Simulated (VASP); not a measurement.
```
CELL_PARAMETERS angstrom
      0.00000     8.53792     8.53792
      8.53792     0.00000     8.53792
      8.53792     8.53792     0.00000
ATOMIC_POSITIONS crystal
  Mg 0.00000 0.00000 0.00000
  Mg 0.00000 0.00000 0.33333
  Mg 0.00000 0.00000 0.66667
  Mg 0.00000 0.33333 0.00000
  Mg 0.00000 0.33333 0.33333
  Mg 0.25348 0.57951 0.58404
  Mg 0.00000 0.33333 0.66667
  Mg 0.00000 0.66667 0.00000
  Mg 0.00000 0.66667 0.33333
  Mg 0.99742 0.67375 0.66478
  Mg 0.33333 0.00000 0.00000
  Mg 0.33333 0.00000 0.33333
  Mg 0.33333 0.00000 0.66667
  Mg 0.33333 0.33333 0.00000
  Mg 0.33333 0.33333 0.33333
  Mg 0.33125 0.33212 0.66437
  Mg 0.33333 0.66667 0.00000
  Mg 0.33231 0.66504 0.33182
  Mg 0.33181 0.67005 0.66339
  Mg 0.66667 0.00000 0.00000
  Mg 0.66667 0.00000 0.33333
  Mg 0.66667 0.00000 0.66667
  Mg 0.66667 0.33333 0.00000
  Mg 0.66667 0.33333 0.33333
  Mg 0.66667 0.33333 0.66667
  Mg 0.66667 0.66667 0.00000
  Mg 0.66667 0.66667 0.33333
  Mg 0.66667 0.66667 0.66667
  S  0.25000 0.25000 0.25000
  S  0.25000 0.25000 0.58333
  S  0.25000 0.25000 0.91667
  S  0.25000 0.58333 0.25000
  S  0.25000 0.58333 0.91667
  S  0.25000 0.91667 0.25000
  S  0.25000 0.91667 0.58333
  S  0.25000 0.91667 0.91667
  S  0.58333 0.25000 0.25000
  S  0.58333 0.25000 0.58333
  S  0.58333 0.25000 0.91667
  S  0.58333 0.58333 0.25000
  S  0.58333 0.58333 0.58333
  S  0.58333 0.58333 0.91667
  S  0.58333 0.91667 0.25000
  S  0.58333 0.91667 0.58333
  S  0.58333 0.91667 0.91667
  S  0.91667 0.25000 0.25000
  S  0.91667 0.25000 0.58333
  S  0.91667 0.25000 0.91667
  S  0.91667 0.58333 0.25000
  S  0.91667 0.58333 0.58333
  S  0.91667 0.58333 0.91667
  S  0.91667 0.91667 0.25000
  S  0.91667 0.91667 0.58333
  S  0.91667 0.91667 0.91667
```

These are PBE GGA, VASP's PBE PAW potentials (set 64) (plane waves; VASP) values and carry that method's errors. Settings: PREC = Normal, LREAL = Auto, ISYM = 0, EDIFF = 1E-5, 400 eV cut-off, 1×1×1 Γ-centred mesh, Gaussian smearing of 0.050 eV, potentials Mg S.

The supercell is sampled at Γ alone, which is coarse: total energies, pressure and levels can be off, energies of defects by several tenths of an eV.

Question: The ions are relaxed. What does this cell relax into?

Answer: 
```
CELL_PARAMETERS angstrom
      0.00000     8.53792     8.53792
      8.53792     0.00000     8.53792
      8.53792     8.53792     0.00000
ATOMIC_POSITIONS crystal
  Mg 0.99985 0.99895 0.99878
  Mg 0.01077 0.99426 0.32625
  Mg 0.99328 0.01511 0.66371
  Mg 0.01088 0.32743 0.99268
  Mg 0.99960 0.33415 0.33299
  Mg 0.25366 0.57587 0.58689
  Mg 0.99339 0.34474 0.66861
  Mg 0.99373 0.66378 0.01443
  Mg 0.99322 0.66924 0.34463
  Mg 0.97722 0.69724 0.69704
  Mg 0.33587 0.99821 0.99709
  Mg 0.33503 0.99415 0.32655
  Mg 0.33207 0.00026 0.66530
  Mg 0.33549 0.32744 0.99292
  Mg 0.33043 0.32873 0.32702
  Mg 0.36662 0.30184 0.63148
  Mg 0.33229 0.66624 0.00068
  Mg 0.36298 0.63303 0.30766
  Mg 0.29533 0.69802 0.69787
  Mg 0.66904 0.99896 0.99908
  Mg 0.66539 0.00246 0.33323
  Mg 0.66866 0.99948 0.66552
  Mg 0.66573 0.33275 0.00234
  Mg 0.68048 0.32868 0.32712
  Mg 0.65926 0.34469 0.66873
  Mg 0.66713 0.66611 0.00007
  Mg 0.65910 0.66925 0.34441
  Mg 0.66461 0.66831 0.66873
  S  0.24977 0.24359 0.24209
  S  0.24038 0.24436 0.57627
  S  0.26224 0.25133 0.89084
  S  0.24030 0.57803 0.24506
  S  0.24313 0.57433 0.93762
  S  0.26190 0.89279 0.24988
  S  0.24255 0.93748 0.57364
  S  0.25038 0.91541 0.91454
  S  0.58102 0.25241 0.25222
  S  0.60585 0.24359 0.57639
  S  0.58441 0.24886 0.91763
  S  0.60316 0.57805 0.24446
  S  0.55709 0.59569 0.59554
  S  0.58139 0.58328 0.91960
  S  0.58403 0.91821 0.24893
  S  0.58143 0.91936 0.58373
  S  0.58658 0.91523 0.91465
  S  0.93133 0.24346 0.24183
  S  0.90851 0.26557 0.58320
  S  0.91559 0.24891 0.91767
  S  0.90838 0.58431 0.26506
  S  0.91784 0.59580 0.59576
  S  0.91121 0.57430 0.93709
  S  0.91526 0.91838 0.24870
  S  0.91263 0.93711 0.57327
  S  0.91883 0.91458 0.91428
```

Question: How much energy does the relaxation gain?

Answer: The energy (σ→0) changes by -30.7 meV/atom, in 48 ionic steps.

```tsv
step	E(σ→0) (eV)	max force (eV/Å)	pressure (GPa)	volume (Å³)
1	-215.1683	2.132	1.55	1244.76
2	-215.7732	1.243	1.53	1244.76
3	-216.2851	0.448	1.79	1244.76
4	-216.2887	0.459	1.81	1244.76
5	-216.3785	0.182	1.79	1244.76
6	-216.3929	0.216	1.79	1244.76
7	-216.4113	0.111	1.80	1244.76
8	-216.4147	0.128	1.80	1244.76
9	-216.4290	0.136	1.83	1244.76
10	-216.4596	0.201	1.88	1244.76
11	-216.4675	0.175	1.87	1244.76
12	-216.4797	0.161	1.87	1244.76
13	-216.4804	0.169	1.87	1244.76
14	-216.4927	0.161	1.85	1244.76
15	-216.5121	0.195	1.81	1244.76
16	-216.5129	0.201	1.80	1244.76
17	-216.5289	0.205	1.76	1244.76
18	-216.5626	0.244	1.66	1244.76
19	-216.5573	0.530	1.49	1244.76
20	-216.5720	0.312	1.61	1244.76
21	-216.5829	0.318	1.58	1244.76
22	-216.6064	0.316	1.54	1244.76
23	-216.6517	0.338	1.45	1244.76
24	-216.6770	0.445	1.34	1244.76
25	-216.6821	0.323	1.38	1244.76
```

The cell is a supercell with a defect, built from a database entry that may be metastable or hypothetical: Mg_S. The run is not spin-polarised, so no state with unpaired spins was tried.
